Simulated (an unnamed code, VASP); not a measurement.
# Ta2S2N (Ta2NS2 MXene monolayer): VASP beside the unnamed code, part 2 of 2

Aim: how closely do two programs agree when they are given the same cell, functional and k mesh? Of the first pair: The structure shown is the start of the unnamed-code relaxation below; VASP solves that cell, so the two are compared at the walk's first step.

VASP 6.6.1 and the unnamed code.

So far: Starting point; the unnamed code: relaxation, PBE with D3(BJ).

## (3) VASP: single point, PBE with D3(BJ), start cell, pair 1

Level of this step: PBE with D3(BJ), zero-moment start; plane waves and PAW (S, Ta_pv, N) (VASP).

The same cell, functional, mesh and smearing now go to VASP, with its own data sets.

Lines of VASP's logs that name or quote its potential files are left out.

The input, INCAR:

```
SYSTEM = Ta2S2N
PREC = Accurate
ENCUT = 520
EDIFF = 1E-06
NELM = 200
ISMEAR = -1
SIGMA = 0.05
LREAL = .FALSE.
ALGO = Normal
GGA = PE
IVDW = 12
NBANDS = 28
ISPIN = 2
MAGMOM = 0 0 -0 -0 0
LASPH = .TRUE.
LMAXMIX = 4
LORBIT = 11
LWAVE = .FALSE.
LCHARG = .FALSE.
ISIF = 2
LDIPOL = .TRUE.
IDIPOL = 3
DIPOL = 0.5 0.5 0.5
LVHAR = .TRUE.
GGA_COMPAT = .FALSE.
NELMDL = -8
KPAR = 2
```

The input, POSCAR:

```
Ta2S2N
1.0
    3.1545800000      0.0000000000      0.0000000000
   -1.5772900000      2.7319460000      0.0000000000
    0.0000000000      0.0000000000     43.2441630000
S Ta N
2 2 1
Direct
    0.3333333333      0.6666666667      0.4289596263
    0.6666666667      0.3333333333      0.5710403737
    0.6666666667      0.3333333333      0.4712166125
    0.3333333333      0.6666666667      0.5287833875
    0.0000000000      0.0000000000      0.5000000000
```

The input, KPOINTS:

```
Automatic mesh
0
Gamma
12 12 1
0 0 0
```

PAW data sets: S, Ta_pv and N (PBE family, release 64).

On the command line:

```console
$ mpirun -np 2 vasp_std
```

Numbers of over 12 decimals in the logs are rounded to 6 here.

The program printed:

```text
[banner, memory and clock lines left out]
running    2 mpi-ranks, on    1 nodes
 distrk:  each k-point on    1 cores,    2 groups
 distr:  one band on    1 cores,    1 groups

 POSCAR found type information on POSCAR S TaN
 POSCAR found :  3 types and       5 ions
 LDA part: xc-table for (Slater+PW92), standard interpolation
 POSCAR, INCAR and KPOINTS ok, starting setup
 FFT: planning ... GRIDC
 FFT: planning ... GRID_SOFT
 FFT: planning ... GRID
 WAVECAR not read
 entering main loop
       N       E                     dE             d eps       ncg     rms          rms(c)
DAV:   1     0.290405459843E+03    0.29041E+03   -0.17721E+04  2656   0.104E+03
DAV:   2    -0.136621257216E+02   -0.30407E+03   -0.29526E+03  3028   0.238E+02
DAV:   3    -0.478951872048E+02   -0.34233E+02   -0.33888E+02  2788   0.773E+01
DAV:   4    -0.488973263462E+02   -0.10021E+01   -0.99179E+00  2824   0.147E+01
DAV:   5    -0.489262098975E+02   -0.28884E-01   -0.28732E-01  2840   0.232E+00
DAV:   6    -0.489272271329E+02   -0.10172E-02   -0.10166E-02  2912   0.466E-01
DAV:   7    -0.489272709128E+02   -0.43780E-04   -0.43769E-04  2924   0.890E-02
DAV:   8    -0.489272732236E+02   -0.23108E-05   -0.23107E-05  2844   0.205E-02    0.293E+01
DAV:   9    -0.448890821557E+02    0.40382E+01   -0.19617E+01  2696   0.244E+01    0.141E+01
DAV:  10    -0.446935727507E+02    0.19551E+00   -0.34720E+00  2644   0.891E+00    0.612E+00
DAV:  11    -0.445600668681E+02    0.13351E+00   -0.12531E+00  2736   0.540E+00    0.150E+00
DAV:  12    -0.445182654740E+02    0.41801E-01   -0.23725E-01  2728   0.224E+00    0.430E-01
DAV:  13    -0.445171602394E+02    0.11052E-02   -0.23237E-02  2512   0.784E-01    0.468E-01
DAV:  14    -0.445161216560E+02    0.10386E-02   -0.46922E-03  2792   0.402E-01    0.141E-01
[...]
DAV:  23    -0.445158401334E+02   -0.36857E-04   -0.16450E-06  2080   0.475E-03    0.347E-03
DAV:  24    -0.445158566618E+02   -0.16528E-04   -0.21995E-07  1808   0.202E-03    0.204E-03
DAV:  25    -0.445158716816E+02   -0.15020E-04   -0.61442E-07  1960   0.219E-03    0.117E-03
DAV:  26    -0.445158743264E+02   -0.26448E-05   -0.11837E-07  1752   0.101E-03    0.117E-03
DAV:  27    -0.445158788522E+02   -0.45258E-05   -0.88167E-08  1588   0.916E-04    0.767E-04
DAV:  28    -0.445158816000E+02   -0.27478E-05   -0.75451E-08  1660   0.536E-04    0.765E-04
DAV:  29    -0.445158828138E+02   -0.12138E-05   -0.24977E-08  1424   0.545E-04    0.197E-04
DAV:  30    -0.445158832436E+02   -0.42988E-06   -0.84953E-09  1348   0.326E-04
   1 F= -.46274916E+02 E0= -.46264991E+02  d E =-.198497E-01  mag=     0.0000
```

Parts of OUTCAR (step 3):

```text
ion  position               nearest neighbor table
   1  0.333  0.667  0.429-   3 2.58   3 2.58   3 2.58
   2  0.667  0.333  0.571-   4 2.58   4 2.58   4 2.58
   3  0.667  0.333  0.471-   5 2.21   5 2.21   5 2.21   1 2.58   1 2.58   1 2.58   4 3.08   4 3.08
                             4 3.08
   4  0.333  0.667  0.529-   5 2.21   5 2.21   5 2.21   2 2.58   2 2.58   2 2.58   3 3.08   3 3.08
                             3 3.08
   5  0.000  0.000  0.500-   4 2.21   3 2.21   4 2.21   3 2.21   3 2.21   4 2.21

  LATTYP: Found a hexagonal cell.
 ALAT       =     3.1545800000
 C/A-ratio  =    13.7083741734

 Subroutine GETGRP returns: Found 12 space group operations
 (whereof 12 operations were pure point group operations)

The static configuration has the point symmetry D_3d.

 Found     19 irreducible k-points:

   k-points           NKPTS =     19   k-points in BZ     NKDIM =     19   number of bands    NBANDS=     28

   dimension x,y,z NGX =    24 NGY =   24 NGZ =  324
   dimension x,y,z NGXF=    48 NGYF=   48 NGZF=  648

   ENCUT  =  520.0 eV  38.22 Ry    6.18 a.u.   5.87  5.87 80.41*2*pi/ulx,y,z

   NELECT =      39.0000    total number of electrons

 k-points in reciprocal lattice and weights: Automatic mesh
   0.00000000  0.00000000  0.00000000       0.007
   0.08333333 -0.00000000  0.00000000       0.042
   0.16666667 -0.00000000  0.00000000       0.042
   0.25000000 -0.00000000  0.00000000       0.042
   0.33333333 -0.00000000  0.00000000       0.042
   0.41666667 -0.00000000  0.00000000       0.042
   0.50000000 -0.00000000  0.00000000       0.021
   0.08333333  0.08333333  0.00000000       0.042
   0.16666667  0.08333333  0.00000000       0.083
[...]
0.33333333  0.25000000  0.00000000       0.083
   0.33333333  0.33333333  0.00000000       0.014

 dipolmoment           0.000000      0.000000      0.000000 electrons x Angstroem

 average (electrostatic) potential at core
       1 -94.3864       2 -94.3864       3 -46.6313       4 -46.6313       5 -73.6500

 E-fermi :  -2.5293

 spin component 1
 k-point     1 :       0.0000    0.0000    0.0000
  band No.  band energies     occupation
    ...
     17      -3.9648      1.00000
     18      -3.1962      1.00000
     19      -3.1962      1.00000
     20      -2.7842      0.99393
     21      -2.7842      0.99393
     22      -2.0552      0.00008
     23      -1.2906      0.00000
     24      -1.2905      0.00000
     25      -0.6305      0.00000
     26      -0.1717      0.00000
    ...

 k-point     2 :       0.0833   -0.0000    0.0000
  band No.  band energies     occupation
    ...
     16      -4.2294      1.00000
     17      -4.0118      1.00000
     18      -3.7962      1.00000
     19      -3.6431      1.00000
     20      -2.7428      0.98622
     21      -2.4467      0.16101
     22      -1.7783      0.00000
     23      -1.4319      0.00000
     24      -1.1473      0.00000
     25      -0.3655      0.00000
    ...

 k-point     3 :       0.1667   -0.0000    0.0000
  band No.  band energies     occupation
    ...
     16      -4.8758      1.00000
     17      -4.2232      1.00000
     18      -4.1966      1.00000
     19      -3.9209      1.00000
     20      -2.8595      0.99865
     21      -2.2722      0.00581
     22      -1.7381      0.00000
     23      -1.3068      0.00000
     24      -0.6316      0.00000
     25      -0.1042      0.00000
    ...

 k-point     4 :       0.2500   -0.0000    0.0000
  band No.  band energies     occupation
    ...
     15      -6.2366      1.00000
     16      -5.6215      1.00000
     17      -4.9421      1.00000
     18      -4.4105      1.00000
     19      -3.9044      1.00000
     20      -2.4599      0.19975
     21      -2.0172      0.00004
     22      -1.8788      0.00000
     23      -1.0044      0.00000
     24      -0.2557      0.00000
    ...

 k-point     5 :       0.3333   -0.0000    0.0000
  band No.  band energies     occupation
    ...
     15      -6.9343      1.00000
     16      -5.8446      1.00000
     17      -5.4837      1.00000
     18      -4.5072      1.00000
     19      -4.0244      1.00000
     20      -2.3101      0.01232
     21      -1.7150      0.00000
     22      -1.1212      0.00000
     23      -0.4818      0.00000
     24       0.0083      0.00000
    ...

 k-point     6 :       0.4167   -0.0000    0.0000
  band No.  band energies     occupation
    ...
     15      -7.0271      1.00000
     16      -5.9173      1.00000
     17      -5.6313      1.00000
     18      -4.5648      1.00000
     19      -4.1143      1.00000
     20      -2.4660      0.22005
     21      -0.8405      0.00000
     22      -0.3703      0.00000
     23       0.1198      0.00000
     24       0.3771      0.00000
    ...

 Edisp (eV)   -1.75903

  Total       0.56541     0.56541   -11.39330     0.00000     0.00000    -0.00000
  in kB       2.43071     2.43071   -48.98000     0.00000     0.00000    -0.00000
  external pressure =      -14.71 kB  Pullay stress =        0.00 kB

  energy-cutoff  :      520.00
  volume of cell :      372.68
      direct lattice vectors                 reciprocal lattice vectors
     3.154580000  0.000000000  0.000000000     0.316999410  0.183019723  0.000000000
    -1.577290000  2.731946000  0.000000000     0.000000000  0.366039446  0.000000000
     0.000000000  0.000000000 43.244163000     0.000000000  0.000000000  0.023124508

 POSITION                                       TOTAL-FORCE (eV/Angst)
 -----------------------------------------------------------------------------------
     -0.00000      1.82130     18.55000         0.000000      0.000000      2.399229
      1.57729      0.91065     24.69416        -0.000000      0.000000     -2.399229
      1.57729      0.91065     20.37737         0.000000      0.000000     -1.360747
     -0.00000      1.82130     22.86680         0.000000      0.000000      1.360747
      0.00000      0.00000     21.62208         0.000000      0.000000     -0.000000
 -----------------------------------------------------------------------------------
    total drift:                                0.000000     -0.000000      0.000000

  FREE ENERGIE OF THE ION-ELECTRON SYSTEM (eV)
  ---------------------------------------------------
  free  energy   TOTEN  =       -46.2749158293 eV

  energy  without entropy=      -46.2550661585  energy(sigma->0) =      -46.26499099

 vacuum level on the upper side and lower side of the slab         2.468         2.468

 total charge
# of ion       s       p       d       tot
------------------------------------------
    1        1.368   2.305   0.000   3.674
    2        1.368   2.305   0.000   3.674
    3        0.277   6.199   2.357   8.833
    4        0.277   6.199   2.357   8.833
    5        1.238   2.489   0.000   3.728
--------------------------------------------------
tot          4.530  19.498   4.713  28.741

 magnetization (x)
# of ion       s       p       d       tot
------------------------------------------
    1       -0.000  -0.000   0.000  -0.000
    2       -0.000  -0.000   0.000  -0.000
    3        0.000  -0.000   0.000   0.000
    4        0.000  -0.000   0.000   0.000
    5       -0.000   0.000   0.000   0.000
--------------------------------------------------
tot         -0.000   0.000   0.000   0.000

[... 1 further part left out ...]
```

This run allows spin, but its moments start at zero, where symmetry between the spins tends to hold them. Its electron count is odd, so without a moment it is a metal by construction.

## (4) Comparison

Known differences besides the potentials themselves: the unnamed code cuts the interaction across the vacuum, VASP repeats the sheet with a dipole correction (LDIPOL); the data sets hold 43 valence electrons in the unnamed code (on its default PAW (the set named soft_2) files) and 39 in VASP; the cutoff is 420 eV in the unnamed code and 520 eV in VASP. Total energies have different zeros and are not compared.

Forces (eV/Å; atoms numbered as in POSCAR):

```tsv
atom	unnamed code x, y, z	VASP x, y, z
S1	0.000, 0.000, 2.402	0.000, 0.000, 2.399
S2	0.000, 0.000, -2.402	0.000, 0.000, -2.399
Ta3	0.000, 0.000, -1.326	0.000, 0.000, -1.361
Ta4	0.000, 0.000, 1.326	0.000, 0.000, 1.361
N5	0.000, 0.000, 0.000	0.000, 0.000, 0.000
```

The forces differ by 13 meV/Å r.m.s., which is 1.3 % of the r.m.s. force of 1.007 eV/Å (both taken over all components). Moments aren't recorded for both runs of this pair, so they may hold unlike magnetic states. Where the cell holds vacuum, a pressure given here is an average over it and none of the material.

## (5) the unnamed code: relaxation, PBE with D3(BJ)

This run makes the geometry at which the two programs are then compared.

The structure compared here is the end of the unnamed-code relaxation.

This is the run of step 2 again, met here at its other cell.

## (6) VASP: single point, PBE with D3(BJ), relaxed cell, pair 2

The same cell, functional, mesh and smearing now go to VASP, with its own data sets.

INCAR is that of step 3.

The input, POSCAR:

```
Ta2S2N
1.0
    3.2836583108      0.0000000000      0.0000000000
   -1.6418291554      2.8437315145      0.0000000000
    0.0000000000      0.0000000000     43.2441631042
S Ta N
2 2 1
Direct
    0.3333333333      0.6666666667      0.4369038587
    0.6666666667      0.3333333333      0.5630961413
    0.6666666667      0.3333333333      0.4736743157
    0.3333333333      0.6666666667      0.5263256843
    0.0000000000      0.0000000000      0.5000000000
```

KPOINTS is that of step 3.

On the command line:

```console
$ mpirun -np 2 vasp_std
```

The program printed:

```text
[... set-up lines as in an earlier step ...]
 entering main loop
       N       E                     dE             d eps       ncg     rms          rms(c)
DAV:   1     0.293969301021E+03    0.29397E+03   -0.17548E+04  2688   0.103E+03
DAV:   2    -0.121073758668E+02   -0.30608E+03   -0.29657E+03  2996   0.233E+02
DAV:   3    -0.486923622092E+02   -0.36585E+02   -0.36261E+02  2868   0.788E+01
DAV:   4    -0.497372624039E+02   -0.10449E+01   -0.10357E+01  2752   0.149E+01
[...]
DAV:  27    -0.453516066061E+02   -0.30354E-05   -0.59294E-08  1672   0.593E-04    0.380E-04
DAV:  28    -0.453516083236E+02   -0.17175E-05   -0.36914E-08  1620   0.458E-04    0.875E-05
DAV:  29    -0.453516092635E+02   -0.93995E-06   -0.16150E-08  1612   0.371E-04
   1 F= -.47077111E+02 E0= -.47072397E+02  d E =-.942827E-02  mag=    -0.0000
```

OUTCAR, selected parts (step 6):

```text
 Edisp (eV)   -1.72550

  Total       0.08905     0.08905     0.07758    -0.00000     0.00000     0.00000
  in kB       0.35333     0.35333     0.30780    -0.00000     0.00000     0.00000
  external pressure =        0.34 kB  Pullay stress =        0.00 kB

 POSITION                                       TOTAL-FORCE (eV/Angst)
 -----------------------------------------------------------------------------------
     -0.00000      1.89582     18.89354         0.000000     -0.000000     -0.010057
      1.64183      0.94791     24.35062        -0.000000      0.000000      0.010057
      1.64183      0.94791     20.48365        -0.000000      0.000000     -0.027606
     -0.00000      1.89582     22.76051        -0.000000      0.000000      0.027606
      0.00000      0.00000     21.62208         0.000000      0.000000      0.000000
 -----------------------------------------------------------------------------------
    total drift:                                0.000000     -0.000000      0.000000

  FREE ENERGIE OF THE ION-ELECTRON SYSTEM (eV)
  ---------------------------------------------------
  free  energy   TOTEN  =       -47.0771110495 eV

  energy  without entropy=      -47.0676827752  energy(sigma->0) =      -47.07239691

 magnetization (x)
# of ion       s       p       d       tot
------------------------------------------
    1       -0.000   0.000   0.000   0.000
    2       -0.000   0.000   0.000   0.000
    3        0.000  -0.000   0.000   0.000
    4        0.000  -0.000   0.000   0.000
    5        0.000   0.000   0.000   0.000
--------------------------------------------------
tot         -0.000   0.000   0.000   0.000

[... 1 part as in an earlier step ...]

[... 2 further parts left out ...]
[key lines of the parts left out:]
E-fermi :  -2.7541
```

## (7) Side by side

What differs besides the data sets and the points named for the pairs above, as far as they apply: the data sets hold 43 valence electrons in the unnamed code (on its default PAW (the set named soft_2) files) and 39 in VASP. Total energies have different zeros and are not compared.

The largest component of a force difference here is 31 meV/Å. Where the cell holds vacuum, a pressure given here is an average over it and none of the material.

## (8) Outcome

```json
{
  "r.m.s. force difference (single point, PBE with D3(BJ), start cell, pair 1)": "1.3 % of the r.m.s. force",
  "r.m.s. force difference (single point, PBE with D3(BJ), relaxed cell, pair 2)": "12 meV/Å"
}
```

**Reading.** The r.m.s. force difference is 12 meV/Å (single point, PBE with D3(BJ), relaxed cell, pair 2), at about the 12 meV/Å picked in this series as the mark of a large difference. The data sets hold unlike numbers of valence electrons (43 in the unnamed code and 39 in VASP), so part of the differences may come from the potentials. How closely two codes agree says nothing of how well the functional describes the real material.

[Lines on the potential files, build, host, timing and source positions are cut from VASP's logs without a mark.]

[Logs are printed without paths, hosts, clocks, repeated set-up lines and the standing remarks that a program may print on its own settings, such as how far it seeks lower states.]

[Hosts, paths, dates, database ids (printed as entryN), source tags and the programs' standing remarks are cut or masked in the printed files.]

[VASP runs that did not converge can be left out without a line of their own.]
